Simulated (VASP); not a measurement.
# Si (P6/mmm) in VASP: notebook

The runs below take Si through relaxation of shape and atoms at fixed volume, relaxation of cell and atoms, single point, with PBE.

All numbers are computed with VASP 6.6.1; they aren't measurements. Logs are shortened: lines on timing, memory, paths and dates and some standing lists are left out, and cuts for length are marked.

## (1) The cell of the first run

The structure is hexagonal, space group P6/mmm (No. 191). The conventional cell has a = 2.352 Å, b = 2.352 Å, c = 2.202 Å, α = 90.00°, β = 90.00°, γ = 120.00°. Si (site symmetry 6/mmm) has 8 Si at 2.20 to 2.35 Å within 2.9 Å.

This isn't the form of Si at room conditions, which is diamond.

## (2) Relaxation of shape and atoms at fixed volume, PBE

The input, INCAR:

```
PREC = Accurate
ENCUT = 600
EDIFF = 1E-6
ISMEAR = -1
SIGMA = 0.08
LREAL = False
LASPH = True
NELM = 80
ALGO = Normal
ISIF = 4
LWAVE = False
LCHARG = False
GGA = PE
IBRION = 2
NSW = 50
EDIFFG = -0.005
```

The input, KPOINTS:

```
regular mesh
0
Gamma
  16 16 15
```

The input, POSCAR:

```
Si
1.0
    2.3519078665      0.0000000000      0.0000000000
   -1.1759539332      2.0368119598      0.0000000000
    0.0000000000      0.0000000000      2.2019634004
Si
1
Direct
    0.0000000000      0.0000000000      0.0000000000
```

Potentials or basis: VASP PAW PBE potentials, release 64 (Si).

Started as:

```bash
> cat potpaw_PBE.64/Si/POTCAR > POTCAR
> mpirun -np 1 vasp_std > vasp.out
```

OUTCAR:

```text
PREC = Accurate
   ENCUT = 600
   EDIFF = 1E-6
   ISMEAR = -1
   LREAL = False
   LASPH = True
   NELM = 80
   ISIF = 4
   GGA = PE
   IBRION = 2
   NSW = 50
   EDIFFG = -0.005

 ion  position               nearest neighbor table
   1  0.000  0.000  0.000-

  LATTYP: Found a hexagonal cell.
 ALAT       =     2.3519078665
 C/A-ratio  =     0.9362456037

  Lattice vectors:

 A1 = (   2.3519078665,   0.0000000000,   0.0000000000)
 A2 = (  -1.1759539332,   2.0368119598,   0.0000000000)
 A3 = (   0.0000000000,   0.0000000000,   2.2019634004)

Analysis of symmetry for initial positions (statically):
=====================================================================
 Subroutine PRICEL returns:
 Original cell was already a primitive cell.

 Routine SETGRP: Setting up the symmetry group for a
 hexagonal supercell.

 Subroutine GETGRP returns: Found 24 space group operations
 (whereof 24 operations were pure point group operations)
 out of a pool of 24 trial point group operations.

The static configuration has the point symmetry D_6h.

Analysis of symmetry for dynamics (positions and initial velocities):
=====================================================================
 Subroutine PRICEL returns:
 Original cell was already a primitive cell.

 Routine SETGRP: Setting up the symmetry group for a
 hexagonal supercell.

 Subroutine GETGRP returns: Found 24 space group operations
 (whereof 24 operations were pure point group operations)
 out of a pool of 24 trial point group operations.

The dynamic configuration has the point symmetry D_6h.

 Subroutine INISYM returns: Found 24 space group operations
 (whereof 24 operations are pure point group operations),
 and found     1 'primitive' translations

----------------------------------------------------------------------------------------

                                     Primitive cell

  volume of cell :      10.5483

  direct lattice vectors                    reciprocal lattice vectors
     2.351907866  0.000000000  0.000000000     0.425186724  0.245481669  0.000000000
    -1.175953933  2.036811960  0.000000000     0.000000000  0.490963339  0.000000000
     0.000000000  0.000000000  2.201963400     0.000000000  0.000000000  0.454140155

  length of vectors
     2.351907866  2.351907867  2.201963400     0.490963339  0.490963339  0.454140155

  position of ions in fractional coordinates (direct lattice)
     0.000000000  0.000000000  0.000000000

  ion indices of the primitive-cell ions
   primitive index   ion index
                 1           1

----------------------------------------------------------------------------------------

 KPOINTS: regular mesh

Automatic generation of k-mesh.
 Grid dimensions read from file:
 generate k-points for:   16   16   15

 Generating k-lattice:

  Cartesian coordinates                     Fractional coordinates (reciprocal lattice)
     0.026574170  0.015342604  0.000000000     0.062500000  0.000000000  0.000000000
     0.000000000  0.030685209  0.000000000     0.000000000  0.062500000  0.000000000
     0.000000000  0.000000000  0.030276010     0.000000000  0.000000000  0.066666667

  Length of vectors
     0.030685209  0.030685209  0.030276010

  Shift w.r.t. Gamma in fractional coordinates (k-lattice)
     0.000000000  0.000000000  0.000000000

 Subroutine IBZKPT returns following result:
 ===========================================

 Found    240 irreducible k-points:

 Following reciprocal coordinates:
            Coordinates               Weight
  0.000000  0.000000  0.000000      1.000000
  0.062500  0.000000  0.000000      6.000000
  0.125000  0.000000  0.000000      6.000000
  0.187500  0.000000  0.000000      6.000000
  0.250000  0.000000  0.000000      6.000000
  0.312500  0.000000  0.000000      6.000000
[... 16 lines left out ...]
  0.187500  0.187500  0.000000      6.000000
  0.250000  0.187500  0.000000     12.000000
 [... further k-points ...]
   k-points           NKPTS =    240   k-points in BZ     NKDIM =    240   number of bands    NBANDS=      6
   number of dos      NEDOS =    301   number of ions     NIONS =      1
   total plane-waves  NPLWV =   7200
   dimension x,y,z NGX =    20 NGY =   20 NGZ =   18
   dimension x,y,z NGXF=    40 NGYF=   40 NGZF=   36
   ions per type =               1
   NGX,Y,Z   is equivalent  to a cutoff of  14.14, 14.14, 13.59 a.u.
   NGXF,Y,Z  is equivalent  to a cutoff of  28.27, 28.27, 27.18 a.u.
 SYSTEM =  unknown system
   PREC   = accura    normal or accurate (medium, high low for compatibility)
   ISTART =      0    job   : 0-new  1-cont  2-samecut
   ICHARG =      2    charge: 1-file 2-atom 10-const
   ISPIN  =      1    spin polarized calculation?
   LNONCOLLINEAR =      F non collinear calculations
   LSORBIT =      F    spin-orbit coupling
   LASPH  =      T    aspherical Exc in radial PAW
   ENCUT  =  600.0 eV  44.10 Ry    6.64 a.u.   4.70  4.70  4.40*2*pi/ulx,y,z
   NELM   =     80;   NELMIN=  2; NELMDL= -5     # of ELM steps
   EDIFF  = 0.1E-05   stopping-criterion for ELM
   LREAL  =      F    real-space projection
   EDIFFG = -.5E-02   stopping-criterion for IOM
   NSW    =     50    number of steps for IOM
   IBRION =      2    ionic relax: 0-MD 1-quasi-New 2-CG
   NFREE  =      1    steps in history (QN), initial steepest desc. (CG)
   ISIF   =      4    stress and relaxation
   ISYM   =      2    0-nonsym 1-usesym 2-fastsym
   POTIM  = 0.5000    time-step for ionic-motion
   TEBEG  =    0.0;   TEEND  =   0.0 temperature during run
   PSTRESS=    0.0 pullay stress
   NELECT =       4.0000    total number of electrons
   NUPDOWN=      -1.0000    fix difference up-down
   EMIN   =  10.00;   EMAX   =-10.00  energy-range for DOS
   EFERMI =   0.00;   METHOD = LEGACY
   ISMEAR =    -1;   SIGMA  =   0.08  broadening in eV -4-tet -1-fermi 0-gaus
   EFERMI_NEDOS =   21; number of points for ismear=-14 and -15
   IALGO  =     38    algorithm
   IMIX   =      4    mixing-type and parameters
     AMIX     =   0.40;   BMIX     =  1.00
     AMIX_MAG =   1.60;   BMIX_MAG =  1.00
  volume/ion in A,a.u.               =      10.55        71.18
  Fermi-wavevector in a.u.,A,eV,Ry     =   1.184953  2.239236 19.104119  1.404113
  Thomas-Fermi vector in A             =   2.321156
   LORBIT       =      0    0 simple, 1 ext, 2 COOP (PROOUT), +10 PAW based schemes
   GGA     = PE    functional components
   LHFCALC =     F    Hartree Fock is set to
   AEXX    =    0.0000 exact exchange contribution
   IVDW    =     0    specifies the selected vdW correction
   LEPSILON=     F    determine dielectric tensor
   LRPA    =     F    only Hartree local field effects (RPA)
 conjugate gradient relaxation of ions
 non-spin polarized calculation
  energy-cutoff  :      600.00
  volume of cell :       10.55
 maximum number of plane-waves:       369
 NGX is ok and might be reduce to    20
   NGX =  9   NGY =  9   NGZ =  9

--------------------------------------- Ionic step        1  -------------------------------------------

 number of electron       4.0000000 magnetization

 Free energy of the ion-electron system (eV)
  ---------------------------------------------------
  ext. energy  EPLUGINS =         0.00000000
  ---------------------------------------------------
  free energy    TOTEN  =        -4.24590224 eV

  energy without entropy =       -4.23869573  energy(sigma->0) =       -4.24229898

------------------------ aborting loop because EDIFF is reached ----------------------------------------

  FORCE on cell =-STRESS in cart. coord.  units (eV):
  Direction    XX          YY          ZZ          XY          YZ          ZX
  --------------------------------------------------------------------------------------
  -------------------------------------------------------------------------------------
  Total        5.2592486      5.2592486      6.2009856      0.0000000     -0.0000000      0.0000000
  in kB      798.8273846    798.8273846    941.8678454      0.0000000     -0.0000000      0.0000000
  external PRESSURE =     846.5075382 kB  Pullay stress =       0.0000000 kB
[... 90 lines left out ...]
  energy  without entropy=       -4.2444016332  energy(sigma->0) =       -4.24800397

--------------------------------------- Ionic step        4  -------------------------------------------

 number of electron       4.0000000 magnetization

 Free energy of the ion-electron system (eV)
  ---------------------------------------------------
  ext. energy  EPLUGINS =         0.00000000
  ---------------------------------------------------
  free energy    TOTEN  =        -4.25161075 eV

  energy without entropy =       -4.24440621  energy(sigma->0) =       -4.24800848

 E-fermi :  14.5685     XC(G=0): -12.4591

 val. band max:       14.5291233644   @ k =   0.2500   0.0625   0.0000
 cond. band min:      14.5911135584   @ k =   0.2500   0.1875   0.0000
 fundamental gap:      0.0619901940
 Fermi energy:        14.5684967623

 k-point     1 :       0.0000    0.0000    0.0000
  band No.  band energies     occupation
      1      -2.8710      2.00000
      2      22.0751      0.00000
      3      24.6332      0.00000
      4      28.4345      0.00000
      5      28.4345      0.00000
      6      29.4447      0.00000

 k-point     2 :       0.0625    0.0000    0.0000
  band No.  band energies     occupation
      1      -2.7328      2.00000
      2      21.9099      0.00000
      3      24.7441      0.00000
      4      26.3480      0.00000
      5      27.1780      0.00000
      6      30.1454      0.00000
[... 190 lines left out ...]
 k-point    24 :       0.2500    0.1875    0.0000
  band No.  band energies     occupation
      1       2.1615      2.00000
      2      12.5353      2.00000
      3      14.5911      0.85958
      4      28.7522      0.00000
      5      28.7597      0.00000
      6      34.1637      0.00000

 [... further k-points ...]
[... 5 lines left out ...]
  --------------------------------------------------------------------------------------
  -------------------------------------------------------------------------------------
  Total        5.5288259      5.5288259      5.5231752      0.0000000      0.0000000      0.0000000
  in kB      839.7734938    839.7734939    838.9152095      0.0000000      0.0000000      0.0000000
  external PRESSURE =     839.4873990 kB  Pullay stress =       0.0000000 kB
[... 16 lines left out ...]
  FREE ENERGIE OF THE ION-ELECTRON SYSTEM (eV)
  ---------------------------------------------------
  free  energy   TOTEN  =        -4.2516107525 eV

  energy  without entropy=       -4.2444062149  energy(sigma->0) =       -4.24800848

 reached required accuracy - stopping structural energy minimisation
```

It took 15 s on 1 thread of AMD EPYC 9R45 (Zen 5), shared host; peak memory 0.1 GiB.

What came out:

| Property | Result |
| --- | --- |
| Free energy | -4.2516 eV |
| Energy gained by relaxing | 5.7 meV/atom |
| Ionic steps | 4 |
| Pressure after relaxing | 83.9 GPa |
| Band gap on the k mesh | zero (bands 2 and 3 overlap by 12.37 eV) |

Stress tensor (GPa, compression positive):
```
83.98  0.00  0.00
 0.00 83.98  0.00
 0.00  0.00 83.89
```

Step by step:
| step | energy change (eV) | largest force (eV/Å) | pressure (GPa) | volume (Å³) |
| --- | --- | --- | --- | --- |
| 1 | 0.0000 | 0.0000 | 84.65 | 10.55 |
| 2 | 0.0032 | 0.0000 | 83.43 | 10.55 |
| 3 | -0.0057 | 0.0000 | 83.93 | 10.55 |
| 4 | -0.0057 | 0.0000 | 83.95 | 10.55 |

Final structure:
```xyz
1
Lattice="2.3371 0.0000 0.0000 -1.1686 2.0240 0.0000 0.0000 0.0000 2.2299" Properties=species:S:1:pos:R:3 pbc="T T T"
Si    0.0000    0.0000    0.0000
```

Levels at points of the mesh, in eV from the Fermi level:
```
           k point  band 1  band 2  band 3  band 4  band 5  band 6
(0.00, 0.00, 0.00)  -17.44    7.51   10.06   13.87   13.87   14.88
(0.50, 0.00, 0.00)   -9.10   -8.53    6.91    7.19   16.86   17.57
```

## (3) Relaxation of shape and atoms at fixed volume, PBE

This run uses another cell than the first one, of 12.06 Å³/atom.

The input, INCAR:

```
ALGO = Normal
EDIFF = 1E-6
EDIFFG = -0.005
ENCUT = 600
GGA = PE
IBRION = 2
ISIF = 4
ISMEAR = -1
LASPH = T
LCHARG = F
LREAL = F
LWAVE = F
NELM = 100
NSW = 50
PREC = Accurate
SIGMA = 0.08
```

The input, KPOINTS:

```
k-points
0
Gamma
  16 16 15
```

The input, POSCAR:

```
Si
1.0
    2.4589571101      0.0000000000      0.0000000000
   -1.2294785550      2.1295193242      0.0000000000
    0.0000000000      0.0000000000      2.3021877842
Si
1
Direct
    0.0000000000      0.0000000000      0.0000000000
```

Potentials or basis: VASP PAW PBE potentials, release 64 (Si).

Started as:

```bash
> cat potpaw_PBE.64/Si/POTCAR > POTCAR
> mpirun -np 1 vasp_std > vasp.out
```

Run time: 13 s. Hardware: 1 thread of AMD EPYC 9R45 (Zen 5), shared host; peak memory 0.1 GiB.

The run converged. Its results:

```yaml
Free_energy: -4.8137 eV
Energy_gained_by_relaxing: 1.7 meV/atom
Ionic_steps: 3
Pressure_after_relaxing: 39.7 GPa
Band_gap_on_the_k_mesh: zero (bands 2 and 3 overlap by 12.44 eV)
```

The path:
| step | energy change (eV) | largest force (eV/Å) | pressure (GPa) | volume (Å³) |
| --- | --- | --- | --- | --- |
| 1 | 0.0000 | 0.0000 | 39.94 | 12.06 |
| 2 | -0.0002 | 0.0000 | 39.56 | 12.06 |
| 3 | -0.0017 | 0.0000 | 39.71 | 12.06 |

Final structure:
```yaml
crystal:
  lattice:
    - [2.44964, 0.00000, 0.00000]
    - [-1.22482, 2.12145, 0.00000]
    - [0.00000, 0.00000, 2.31974]
  atoms:
    - { symbol: Si, position: [0.00000, 0.00000, 0.00000] }
```

Levels at points of the mesh, in eV from the Fermi level:
```
           k point  band 1  band 2  band 3  band 4  band 5  band 6
(0.00, 0.00, 0.00)  -16.03    7.54    9.26   12.84   12.84   13.16
(0.50, 0.00, 0.00)   -8.15   -8.14    6.26    6.72   15.59   16.21
```

## (4) Relaxation of cell and atoms, PBE

This run uses another cell than the first one, of 16.64 Å³/atom.

The input, INCAR:

```
  PREC = Accurate
  ENCUT = 600
  EDIFF = 1E-6
  ISMEAR = -1
  SIGMA = 0.08
  LREAL = F
  LASPH = T
  NELM = 80
  ALGO = Normal
  ISIF = 3
  LWAVE = F
  LCHARG = F
  GGA = PE
  IBRION = 2
  NSW = 60
  EDIFFG = -0.005
```

The input, KPOINTS:

```
Automatic mesh
0
Gamma
  16 16 15
```

The input, POSCAR:

```
Si
1.0
    2.7342083938      0.0000000000      0.0000000000
   -1.3671041969      2.3678939283      0.0000000000
    0.0000000000      0.0000000000      2.5701558902
Si
1
Direct
    0.0000000000      0.0000000000      0.0000000000
```

Started as:

```bash
> cat potpaw_PBE.64/Si/POTCAR > POTCAR
> mpirun -np 1 vasp_std > vasp.out
```

Run time: 40 s. Hardware: 1 thread of AMD EPYC 9R45 (Zen 5), shared host; peak memory 0.12 GiB.

Results (log left out):

```
Free energy                           : -5.1187 eV
Relaxed volume                        : 15.06 Å³/atom
Relaxed cell                          : a = 2.649 Å, b = 2.649 Å, c = 2.479 Å, α = 90.00°, β = 90.00°, γ = 120.00°
Space group after relaxing (to 0.1 Å) : P6/mmm (No. 191)
Energy gained by relaxing             : 46.3 meV/atom
Ionic steps                           : 8
Pressure after relaxing               : 0.0 GPa
Band gap on the k mesh                : zero (bands 2 and 3 overlap by 11.42 eV)
```

Step by step:
| step | energy change (eV) | largest force (eV/Å) | pressure (GPa) | volume (Å³) |
| --- | --- | --- | --- | --- |
| 1 | 0.0000 | 0.0000 | -8.42 | 16.64 |
| 2 | -0.0413 | 0.0000 | 3.53 | 14.62 |
| 3 | -0.0462 | 0.0000 | 0.01 | 15.07 |
| 4 | -0.0462 | 0.0000 | -0.22 | 15.10 |
| 5 | -0.0463 | 0.0000 | -0.20 | 15.09 |
| 6 | -0.0463 | 0.0000 | -0.20 | 15.09 |
| 7 | -0.0463 | 0.0000 | 0.09 | 15.05 |
| 8 | -0.0463 | 0.0000 | 0.03 | 15.06 |

Final structure:
```xyz
1
Lattice="2.6485 0.0000 0.0000 -1.3243 2.2937 0.0000 0.0000 0.0000 2.4793" Properties=species:S:1:pos:R:3 pbc="T T T"
Si    0.0000    0.0000    0.0000
```

Levels at points of the mesh, in eV from the Fermi level:
```tsv
k point	band 1	band 2	band 3	band 4	band 5	band 6
(0.00, 0.00, 0.00)	-13.90	7.53	7.99	9.99	9.99	12.12
(0.50, 0.00, 0.00)	-7.61	-6.65	4.97	6.45	12.67	15.15
```

## (5) Single point, PBE (6.03 Å³/atom)

This run uses another cell than the first one, of 6.03 Å³/atom.

The input, INCAR:

```
  ALGO = Normal
  EDIFF = 1E-6
  ENCUT = 520
  GGA = PE
  ISIF = 2
  ISMEAR = -1
  LASPH = T
  LCHARG = F
  LREAL = F
  LWAVE = F
  NBANDS = 8
  NELM = 80
  PREC = Accurate
  SIGMA = 0.08
```

The input, KPOINTS:

```
k-points
0
Gamma
  16 16 15
```

The input, POSCAR:

```
Si
1.0
    1.9268737777      0.0000000000      0.0000000000
   -0.9634368888      1.6687216413      0.0000000000
    0.0000000000      0.0000000000      1.8745892566
Si
1
Direct
    0.0000000000      0.0000000000      0.0000000000
```

Started as:

```bash
> cat potpaw_PBE.64/Si/POTCAR > POTCAR
> mpirun -np 1 vasp_std > vasp.out
```

Run time: 5.2 s. Hardware: 1 thread of Intel Xeon 8259CL, shared host; peak memory 0.11 GiB.

The run converged, but its numbers aren't listed here, since they failed a check.

## (6) The runs side by side

| task | cell | gap on the mesh (eV) | pressure (GPa) |
| --- | --- | --- | --- |
| relaxation of shape and atoms at fixed volume | relaxed from a = 2.352, b = 2.352, c = 2.202 Å, angles 90.0, 90.0, 120.0°, 1 atom | none | 83.9 |
| relaxation of shape and atoms at fixed volume | relaxed from a = 2.459, b = 2.459, c = 2.302 Å, angles 90.0, 90.0, 120.0°, 1 atom | none | 39.7 |
| relaxation of cell and atoms | relaxed from a = 2.734, b = 2.734, c = 2.570 Å, angles 90.0, 90.0, 120.0°, 1 atom | none | 0.0 |

Alike in all rows: level PBE; potentials or basis VASP PAW PBE potentials, release 64 (Si); no spin polarisation; k mesh 16 × 16 × 15; cutoff (eV) 600; smearing fermi-dirac 0.08 eV.

Total energies depend on the potentials used, so only differences within one code and one set of settings carry meaning.
